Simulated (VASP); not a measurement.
Set up this calculation in VASP 6.6.1, as the native input.

- Task: single point
- Functional: PBE
- Potentials or basis: VASP PAW PBE potentials, release 64 (Sr_sv, Cl, O)
- Cutoff: 520 eV
- k mesh: 8 × 8 × 8
- Occupations: gaussian, width 0.1 eV
- Spin: collinear spin, typed start
- Starting moments: [0.0, 0.17, 0.17, 0.17, 1.05] μB
- Dipole correction: no
- Further INCAR settings: ALGO = Normal; EDIFF = 1e-06; NBANDS = 30

The structure of SrCl3O lies in POSCAR:

```
SrCl3O
1.0
    4.6993726593      0.0000000000      0.0000000000
    0.0000000000      4.6993726593      0.0000000000
    0.0000000000      0.0000000000      4.6993726593
Sr Cl O
1 3 1
Direct
    0.0000000000      0.0000000000      0.0000000000
    0.5000000000      0.5000000000      0.0000000000
    0.0000000000      0.5000000000      0.5000000000
    0.5000000000      0.0000000000      0.5000000000
    0.5000000000      0.5000000000      0.5000000000
```

The cell was built by a generator and needn't be a form met in nature.

The cell isn't the ideal one: species swapped into the NaNbO3 type (Pm-3m, No. 221).

One way to write it, as run:

INCAR

```
SYSTEM = SrCl3O
PREC = Accurate
ENCUT = 520
EDIFF = 1E-6
ISMEAR = 0
SIGMA = 0.1
LREAL = .FALSE.
LASPH = .TRUE.
NELM = 150
ALGO = Normal
ISIF = 2
LWAVE = .FALSE.
LCHARG = .TRUE.
ISPIN = 2
MAGMOM = 0 0.17 0.17 0.17 1.05
LORBIT = 11
GGA = PE
LELF = .TRUE.
LVHAR = .TRUE.
NBANDS = 30
```

KPOINTS

```
regular mesh
0
G
  8 8 8
  0 0 0
```

Potentials or basis: VASP PAW PBE potentials, release 64 (Sr_sv, Cl, O).

Run with:

```bash
$ cat potpaw_PBE.64/Sr_sv/POTCAR potpaw_PBE.64/Cl/POTCAR potpaw_PBE.64/O/POTCAR > POTCAR
$ mpirun -np 1 vasp_std > vasp.out
```

Results of the run:

```json
{"Pressure": "-0.1 GPa", "Band gap on the k mesh": "none (metal or under the smearing width)", "Net moment": "0.73 μB per cell", "Site moments": "Sr -0.00; Cl +0.08; O +0.40 μB", "Valence electrons inside the program's atomic spheres": "Sr 7.84; Cl 5.04; O 4.68"}
```

Wall time 110 s on 1 thread of Intel(R) Xeon(R) Platinum 8488C (Sapphire Rapids) (shared host), peak memory 0.35 GiB.
